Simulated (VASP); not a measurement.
Level of theory: PBEsol GGA, VASP's PBE PAW potentials (set 64) (plane waves; VASP).

Input for VASP

KPOINTS:
```
kpoints
0
G
13 13 3
```

### INCAR
```
SYSTEM = VS2
PREC = Accurate; ENCUT = 400; LREAL = .FALSE.
LASPH = .TRUE.
EDIFF = 1E-7; NELM = 100; ALGO = Normal
LMAXMIX = 4
ISMEAR = -5
GGA = PS
ISPIN = 2
ISIF = 2
LWAVE = .FALSE.; LCHARG = .TRUE.; LORBIT = 11
NEDOS = 601
LEFG = .TRUE.
```

### POSCAR
```
VS2
1.0
  3.1186446824   0.0000000000   0.0000000000
 -1.5593223412   2.7008254244   0.0000000000
  0.0000000000   0.0000000000  11.7365350349
V S
2 4
Cartesian
  1.5593239005   0.9002742412   8.8024012762
 -0.0000015593   1.8005511832   2.9341337587
 -0.0000015593   1.8005511832  10.2790384560
  1.5593239005   0.9002742412   1.4574965789
  1.5593239005   0.9002742412   4.4107709386
 -0.0000015593   1.8005511832   7.3257640963
```

POTCAR, in this order: V_sv S (PBE.64 set). Program: vasp_std. The INCAR's line for the spin-polarised start is left out here.

The run has a spin-polarised start. Without a dispersion term in the relaxation, distances and binding between the weakly bound layers, chains or molecules are unreliable, and so is what depends on them. Other spin orders were not tried in this run.

### Question
Predict the energy per atom (σ→0), cell moment, band gap (on the k-mesh).

### Answer

```
Quantity                                                     Value
------------------------  ----------------------------------------
energy per atom (σ→0)                               -7.077 eV/atom
cell moment                                                0.00 μB
band gap (on the k-mesh)  none (metal, semimetal or under 0.01 eV)
```

File OSZICAR:
```
...
DAV:  25    -0.424649236571E+02    0.64692E-05   -0.92161E-07  6148   0.726E-03    0.538E-03
DAV:  26    -0.424649181570E+02    0.55001E-05   -0.52322E-07  5756   0.482E-03    0.195E-03
DAV:  27    -0.424649157862E+02    0.23707E-05   -0.73448E-08  3220   0.199E-03    0.103E-03
DAV:  28    -0.424649154293E+02    0.35691E-06   -0.48069E-08  3326   0.133E-03    0.616E-04
DAV:  29    -0.424649145993E+02    0.83001E-06   -0.26546E-08  3150   0.106E-03    0.329E-04
DAV:  30    -0.424649149950E+02   -0.39574E-06   -0.72963E-09  3206   0.599E-04    0.359E-04
DAV:  31    -0.424649149939E+02    0.11860E-08   -0.24468E-09  3122   0.225E-04
   1 F= -.42464915E+02 E0= -.42464915E+02  d E =0.000000E+00  mag=    -0.0000
```

The structure comes from a computed database's VS2 entry (P6_3/mmc); how it stands against other phases isn't given here. It was relaxed first, which changed the volume by -11 %.
